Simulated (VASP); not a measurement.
Relaxed, unreconstructed slabs of Ir (fcc). These are PBE GGA, VASP's PBE PAW potentials (set 64) (plane waves; VASP) values and carry that method's errors.

Slab and bulk use different k-meshes, so the surface energy is good to a few per cent at best.

Task: Order the faces (110) [12 atoms], (111) [5 atoms], (100) [8 atoms] by surface energy, lowest first, and name any that are too close to call.

Result: (111) [5 atoms] (2.27 J/m²), (100) [8 atoms] (2.85 J/m²), (110) [12 atoms] (2.89 J/m²). (111) is clearly the lowest. (100) and (110) differ by less than the error of a few per cent, so their order isn't settled.

Task: And what are their work functions?

Result: (110) [12 atoms] 4.98 eV, (111) [5 atoms] 5.53 eV, (100) [8 atoms] 5.54 eV.

Runs of the series that failed, ran out of time, didn't relax or are held back are left out, and each face is given by its thickest slab.

The cell is a thin slab with vacuum, built from Ir (fcc).
